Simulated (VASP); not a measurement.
Output of a VASP run:

### OUTCAR
```
 ion  position               nearest neighbor table
   1  0.000  0.000  0.000-   2 2.27   2 2.27   2 2.27   2 2.27   2 2.27   2 2.27
   2  0.500  0.500  0.500-   1 2.27   1 2.27   1 2.27   1 2.27   1 2.27   1 2.27
  LATTYP: Found a face centered cubic cell.
 ALAT       =     4.5492000000
 Subroutine PRICEL returns:
 Original cell was already a primitive cell.
 Subroutine GETGRP returns: Found 48 space group operations
The static configuration has the point symmetry O_h .
The dynamic configuration has the point symmetry O_h .
 Subroutine INISYM returns: Found 48 space group operations
 Subroutine IBZKPT returns following result:
 Found     72 irreducible k-points:

 Following reciprocal coordinates:
            Coordinates               Weight
  0.000000  0.000000  0.000000      1.000000
  0.083333  0.000000  0.000000      8.000000
  0.166667  0.000000  0.000000      8.000000
  0.250000  0.000000  0.000000      8.000000
  0.333333  0.000000  0.000000      8.000000
  0.416667  0.000000  0.000000      8.000000
  0.500000  0.000000  0.000000      4.000000
  0.083333  0.083333  0.000000      6.000000
  0.166667  0.083333  0.000000     24.000000
  0.250000  0.083333  0.000000     24.000000
  0.333333  0.083333  0.000000     24.000000
  0.416667  0.083333  0.000000     24.000000
  0.500000  0.083333  0.000000     24.000000
 -0.416667  0.083333  0.000000     24.000000
 -0.333333  0.083333  0.000000     24.000000
 -0.250000  0.083333  0.000000     24.000000
 -0.166667  0.083333  0.000000     24.000000
 -0.083333  0.083333  0.000000     12.000000
  0.166667  0.166667  0.000000      6.000000
  0.250000  0.166667  0.000000     24.000000
  0.333333  0.166667  0.000000     24.000000
  0.416667  0.166667  0.000000     24.000000
  0.500000  0.166667  0.000000     24.000000
 -0.416667  0.166667  0.000000     24.000000
 -0.333333  0.166667  0.000000     24.000000
 -0.250000  0.166667  0.000000     24.000000
 -0.166667  0.166667  0.000000     12.000000
  0.250000  0.250000  0.000000      6.000000
  0.333333  0.250000  0.000000     24.000000
  0.416667  0.250000  0.000000     24.000000
  0.500000  0.250000  0.000000     24.000000
 -0.416667  0.250000  0.000000     24.000000
 -0.333333  0.250000  0.000000     24.000000
 -0.250000  0.250000  0.000000     12.000000
  0.333333  0.333333  0.000000      6.000000
  0.416667  0.333333  0.000000     24.000000
  0.500000  0.333333  0.000000     24.000000
 -0.416667  0.333333  0.000000     24.000000
 -0.333333  0.333333  0.000000     12.000000
  0.416667  0.416667  0.000000      6.000000
   k-points           NKPTS =     72   k-points in BZ     NKDIM =     72   number of bands    NBANDS=     11
   number of dos      NEDOS =    301   number of ions     NIONS =      2
   total plane-waves  NPLWV =  13824
   dimension x,y,z NGX =    24 NGY =   24 NGZ =   24
   dimension x,y,z NGXF=    48 NGYF=   48 NGZF=   48
   ions per type =               1   1
   PREC   = accura    normal or accurate (medium, high low for compatibility)
   ISTART =      0    job   : 0-new  1-cont  2-samecut
   ICHARG =      2    charge: 1-file 2-atom 10-const
   ISPIN  =      1    spin polarized calculation?
   LNONCOLLINEAR =      F non collinear calculations
   LSORBIT =      F    spin-orbit coupling
   INIWAV =      1    electr: 0-lowe 1-rand  2-diag
   ENCUT  =  520.0 eV  38.22 Ry    6.18 a.u.   5.98  5.98  5.98*2*pi/ulx,y,z
   NELM   =    100;   NELMIN=  2; NELMDL=-12     # of ELM steps
   EDIFF  = 0.1E-05   stopping-criterion for ELM
   LREAL  =      F    real-space projection
   NLSPLINE    = F    spline interpolate recip. space projectors
   LMAXMIX     =    6 max onsite mixed and CHGCAR
   VOSKOWN=      0    Vosko Wilk Nusair interpolation
   EDIFFG = 0.1E-04   stopping-criterion for IOM
   NSW    =      0    number of steps for IOM
   NBLOCK =      1;   KBLOCK =      1    inner block; outer block
   IBRION =     -1    ionic relax: 0-MD 1-quasi-New 2-CG
...
```

### OSZICAR
```
       N       E                     dE             d eps       ncg     rms          rms(c)
RMM:   1     0.613065163861E+02    0.61307E+02   -0.67485E+03   792   0.115E+03
RMM:   2    -0.468419983671E+02   -0.10815E+03   -0.18412E+03   792   0.311E+02
RMM:   3    -0.155904393666E+02    0.31252E+02   -0.25539E+02   792   0.121E+02
RMM:   4    -0.222224067046E+02   -0.66320E+01   -0.56431E+01   792   0.536E+01
RMM:   5    -0.244488251795E+02   -0.22264E+01   -0.20421E+01   792   0.305E+01
RMM:   6    -0.251872885227E+02   -0.73846E+00   -0.75422E+00   792   0.166E+01
RMM:   7    -0.254768078231E+02   -0.28952E+00   -0.32389E+00   792   0.101E+01
RMM:   8    -0.255894196722E+02   -0.11261E+00   -0.12927E+00   792   0.566E+00
RMM:   9    -0.256568899557E+02   -0.67470E-01   -0.76109E-01  2248   0.344E+00
RMM:  10    -0.256711570757E+02   -0.14267E-01   -0.10040E-01  2145   0.115E+00
RMM:  11    -0.256730706927E+02   -0.19136E-02   -0.18149E-02  2254   0.454E-01
RMM:  12    -0.256734093564E+02   -0.33866E-03   -0.34215E-03  2190   0.186E-01    0.224E+01
RMM:  13    -0.222433942969E+02    0.34300E+01   -0.14082E+01  3139   0.229E+01    0.880E+00
RMM:  14    -0.221727705871E+02    0.70624E-01   -0.45786E-01  2704   0.415E+00    0.491E+00
RMM:  15    -0.221519511338E+02    0.20819E-01   -0.85879E-02  2569   0.232E+00    0.498E-01
RMM:  16    -0.221511325336E+02    0.81860E-03   -0.14934E-02  2174   0.772E-01    0.171E-01
RMM:  17    -0.221510137319E+02    0.11880E-03   -0.20648E-03  2058   0.436E-01    0.516E-02
RMM:  18    -0.221509930671E+02    0.20665E-04   -0.48495E-04  2126   0.182E-01    0.249E-02
RMM:  19    -0.221510027715E+02   -0.97044E-05   -0.12573E-04  2094   0.883E-02    0.189E-02
RMM:  20    -0.221510032402E+02   -0.46869E-06   -0.38634E-05  2058   0.409E-02    0.430E-03
RMM:  21    -0.221510043515E+02   -0.11114E-05   -0.10882E-05  1623   0.198E-02    0.546E-03
RMM:  22    -0.221510047530E+02   -0.40149E-06   -0.39465E-06  1296   0.636E-03
   1 F= -.22151005E+02 E0= -.22150684E+02  d E =-.963438E-03
```

File OUTCAR:
```
------------------------ aborting loop because EDIFF is reached ----------------------------------------
  FORCE on cell =-STRESS in cart. coord.  units (eV):
  Direction    XX          YY          ZZ          XY          YZ          ZX
  --------------------------------------------------------------------------------------
  Total       -2.0177425     -2.0177425     -2.0177425      0.0000000     -0.0000000      0.0000000
  in kB     -137.3508112   -137.3508112   -137.3508112      0.0000000     -0.0000000      0.0000000
  external PRESSURE =    -137.3508112 kB  Pullay stress =       0.0000000 kB
  volume of cell :       23.54
      direct lattice vectors                 reciprocal lattice vectors
     0.000000000  2.274600000  2.274600000    -0.219818869  0.219818869  0.219818869
     2.274600000  0.000000000  2.274600000     0.219818869 -0.219818869  0.219818869
     2.274600000  2.274600000  0.000000000     0.219818869  0.219818869 -0.219818869
  FREE ENERGIE OF THE ION-ELECTRON SYSTEM (eV)
  ---------------------------------------------------
  free  energy   TOTEN  =       -22.1510047530 eV

  energy  without entropy=      -22.1500413146  energy(sigma->0) =      -22.15068361
```
(Selected blocks of OUTCAR.)

File POSCAR:
```
TaC
1
    0.0000000000     2.2746000000     2.2746000000
    2.2746000000     0.0000000000     2.2746000000
    2.2746000000     2.2746000000     0.0000000000
Ta C
1 1
Direct
  0.0000000000   0.0000000000   0.0000000000
  0.5000000000   0.5000000000   0.5000000000
```

Task: Reconstruct the remaining input files.

Result: This is not unique; one that fits is the input of the run itself, PBE GGA, plane waves, VASP's PBE PAW potentials (set 64).

**KPOINTS**
```
Automatic mesh
0
Gamma
12 12 12
0 0 0
```

INCAR:
```
ALGO = VeryFast
EDIFF = 1E-6
ENCUT = 520
GGA = PE
ISIF = 2
ISMEAR = 1
LASPH = T
LCHARG = F
LMAXMIX = 6
LREAL = F
LWAVE = F
NELM = 100
PREC = Accurate
SIGMA = 0.1
SYSTEM = TaC
```

POTCAR, in this order: Ta_pv C (PBE.64 set). Program: vasp_std.

The compound is TaC in the rock salt structure. The cell was not relaxed at this level. The run is one of a series of settings (ALGO = VeryFast against the base run), some of them coarse on purpose. The electron count is odd and the run is not spin-polarised, which forces a metal.
